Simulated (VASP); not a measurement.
These are PBE GGA, VASP's PBE PAW potentials (set 64) (plane waves; VASP) values and carry that method's errors.

A VASP calculation is set up with these files.

POSCAR:
```
AlSb
1.0
  0.0000000000   3.1469937522   3.1469937522
  3.1158353982   0.0000000000   3.1469937522
  3.1158353982   3.1469937522   0.0000000000
Al Sb
1 1
direct
  0.0000000000   0.0000000000   0.0000000000
  0.2500000000   0.2500000000   0.2500000000
```

INCAR:
```
# general
SYSTEM =AlSb
PREC   =Accurate
ENCUT  =480
LREAL  =F
LASPH  =T

# electronic loop
EDIFF  =1E-7
NELM   =100
ALGO   =Normal
LMAXMIX=4

# smearing
ISMEAR =0
SIGMA  =0.05

# functional
GGA    =PE

# ions
IBRION =2
NSW    =30
ISIF   =2
EDIFFG =-0.01

# output
LWAVE  =F
LCHARG =F
```

### KPOINTS
```
kpoints
0
gamma
  8 8 8
0 0 0
```

POTCAR, in this order: Al Sb (PBE.64 set). Program: vasp_std.

The resulting files:

### OSZICAR
```
       N       E                     dE             d eps       ncg     rms          rms(c)
DAV:   1     0.152749081445E+02    0.15275E+02   -0.26572E+03   944   0.668E+02
DAV:   2    -0.774962082344E+01   -0.23025E+02   -0.22082E+02  1232   0.839E+01
DAV:   3    -0.827916036980E+01   -0.52954E+00   -0.52954E+00  1296   0.167E+01
DAV:   4    -0.828230171881E+01   -0.31413E-02   -0.31413E-02  1424   0.154E+00
DAV:   5    -0.828232187666E+01   -0.20158E-04   -0.20158E-04  1232   0.912E-02    0.322E+00
DAV:   6    -0.822483038262E+01    0.57491E-01   -0.92768E-02  1000   0.143E+00    0.198E+00
DAV:   7    -0.820813577973E+01    0.16695E-01   -0.80753E-02  1120   0.151E+00    0.406E-01
DAV:   8    -0.820888597625E+01   -0.75020E-03   -0.66943E-03   976   0.466E-01    0.883E-02
DAV:   9    -0.820921260071E+01   -0.32662E-03   -0.50950E-04  1248   0.153E-01    0.271E-02
DAV:  10    -0.820925745054E+01   -0.44850E-04   -0.38874E-05  1288   0.372E-02    0.135E-02
DAV:  11    -0.820928824246E+01   -0.30792E-04   -0.55907E-05  1064   0.491E-02    0.478E-03
DAV:  12    -0.820928878820E+01   -0.54575E-06   -0.70830E-07  1344   0.618E-03    0.209E-03
DAV:  13    -0.820928893410E+01   -0.14590E-06   -0.74544E-08  1120   0.189E-03    0.122E-03
DAV:  14    -0.820928896824E+01   -0.34134E-07   -0.28865E-08   592   0.823E-04
   1 F= -.82092890E+01 E0= -.82092890E+01  d E =-.820929E+01
```

**OUTCAR**
```
------------------------ aborting loop because EDIFF is reached ----------------------------------------
  FORCE on cell =-STRESS in cart. coord.  units (eV):
  Direction    XX          YY          ZZ          XY          YZ          ZX
  --------------------------------------------------------------------------------------
  Total       -0.2556769     -0.4094639     -0.4094639      0.0000000      0.0000000      0.0000000
  in kB       -6.6375189    -10.6299197    -10.6299197      0.0000000      0.0000000      0.0000000
  external PRESSURE =      -9.2991194 kB  Pullay stress =       0.0000000 kB
  volume of cell :       61.72
      direct lattice vectors                 reciprocal lattice vectors
     0.000000000  3.146993752  3.146993752    -0.160470608  0.158881790  0.158881790
     3.115835398  0.000000000  3.146993752     0.160470608 -0.158881790  0.158881790
     3.115835398  3.146993752  0.000000000     0.160470608  0.158881790 -0.158881790
 POSITION                                       TOTAL-FORCE (eV/Angst)
 -----------------------------------------------------------------------------------
      0.00000      0.00000      0.00000         0.000000      0.000000     -0.000000
      1.55792      1.57350      1.57350        -0.000000      0.000000      0.000000
 -----------------------------------------------------------------------------------
    total drift:                               -0.000000     -0.000000     -0.000000
  FREE ENERGIE OF THE ION-ELECTRON SYSTEM (eV)
  ---------------------------------------------------
  free  energy   TOTEN  =        -8.2092889682 eV

  energy  without entropy=       -8.2092889682  energy(sigma->0) =       -8.20928897

 reached required accuracy - stopping structural energy minimisation
```
(Selected blocks of OUTCAR.)

The compound is AlSb in the zinc blende structure. This cell was strained or had an atom moved on purpose.
